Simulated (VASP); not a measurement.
All values below come from PBE GGA, VASP's PBE PAW potentials (set 64) (plane waves; VASP).

A VASP calculation is set up with these files.

INCAR:
```
! general
SYSTEM  = TiSe2
PREC    = Accurate
ENCUT   = 480
LREAL   = .FALSE.
LASPH   = .TRUE.

! electronic loop
EDIFF   = 1E-7
NELM    = 100
ALGO    = Normal
LMAXMIX = 4

! smearing
ISMEAR  = 1
SIGMA   = 0.1

! functional
GGA     = PE

! ions
ISIF    = 2

! output
LWAVE   = .FALSE.
LCHARG  = .FALSE.
```

### POSCAR
```
TiSe2
1
    1.7789578408    -3.0812454356     0.0000000000
    1.7789578408     3.0812454356     0.0000000000
    0.0000000000     0.0000000000     6.5590926746
Ti Se
1 2
Direct
  0.0000000000   0.0000000000   0.0000000000
  0.3333330000   0.6666670000   0.2361945478
  0.6666670000   0.3333330000   0.7638054522
```

**KPOINTS**
```
Automatic mesh
0
G
  10 10 4
```

POTCAR, in this order: Ti_sv Se (PBE.64 set). Program: vasp_std.

What VASP printed:

File OSZICAR:
```
       N       E                     dE             d eps       ncg     rms          rms(c)
DAV:   1     0.188022905014E+03    0.18802E+03   -0.11005E+04  1600   0.135E+03
DAV:   2    -0.178888890709E+01   -0.18981E+03   -0.18758E+03  1800   0.345E+02
DAV:   3    -0.208863646007E+02   -0.19097E+02   -0.18567E+02  2560   0.986E+01
DAV:   4    -0.214217372092E+02   -0.53537E+00   -0.53512E+00  1960   0.169E+01
DAV:   5    -0.214465110786E+02   -0.24774E-01   -0.24772E-01  2568   0.293E+00    0.123E+01
DAV:   6    -0.199953189713E+02    0.14512E+01   -0.49424E+01  2200   0.493E+01    0.123E+01
DAV:   7    -0.185792301287E+02    0.14161E+01   -0.33943E+01  2232   0.374E+01    0.511E+00
DAV:   8    -0.182578375200E+02    0.32139E+00   -0.48565E+00  2008   0.159E+01    0.219E+00
DAV:   9    -0.182064514684E+02    0.51386E-01   -0.39818E-01  1992   0.465E+00    0.609E-01
DAV:  10    -0.182064660958E+02   -0.14627E-04   -0.43807E-02  2176   0.153E+00    0.234E-01
DAV:  11    -0.182071147213E+02   -0.64863E-03   -0.20555E-02  2192   0.936E-01    0.209E-01
DAV:  12    -0.182063442551E+02    0.77047E-03   -0.41550E-03  2168   0.435E-01    0.496E-02
DAV:  13    -0.182063343586E+02    0.98966E-05   -0.14149E-04  2136   0.716E-02    0.223E-02
DAV:  14    -0.182063298797E+02    0.44788E-05   -0.69355E-05  2336   0.470E-02    0.473E-03
DAV:  15    -0.182063316216E+02   -0.17419E-05   -0.37240E-06  1648   0.137E-02    0.232E-03
DAV:  16    -0.182063316899E+02   -0.68345E-07   -0.88215E-08  1440   0.229E-03
   1 F= -.18206332E+02 E0= -.18206391E+02  d E =0.177445E-03
```

### OUTCAR
```
------------------------ aborting loop because EDIFF is reached ----------------------------------------
  FORCE on cell =-STRESS in cart. coord.  units (eV):
  Direction    XX          YY          ZZ          XY          YZ          ZX
  --------------------------------------------------------------------------------------
  Total       -0.3113523     -0.3113523     -0.2374544      0.0000000      0.0000000      0.0000000
  in kB       -6.9374034     -6.9374037     -5.2908449      0.0000000      0.0000000      0.0000000
  external PRESSURE =      -6.3885507 kB  Pullay stress =       0.0000000 kB
  volume of cell :       71.91
      direct lattice vectors                 reciprocal lattice vectors
     1.778957841 -3.081245436  0.000000000     0.281063434 -0.162272046  0.000000000
     1.778957841  3.081245436  0.000000000     0.281063434  0.162272046  0.000000000
     0.000000000  0.000000000  6.559092675     0.000000000  0.000000000  0.152460111
  FREE ENERGIE OF THE ION-ELECTRON SYSTEM (eV)
  ---------------------------------------------------
  free  energy   TOTEN  =       -18.2063316899 eV

  energy  without entropy=      -18.2065091352  energy(sigma->0) =      -18.20639084
```
(Selected blocks of OUTCAR.)

Without a dispersion term in the relaxation, distances and binding between the weakly bound layers, chains or molecules are unreliable, and so is what depends on them.

The compound is TiSe2 in the 1T layered structure. This cell was strained or had an atom moved on purpose.
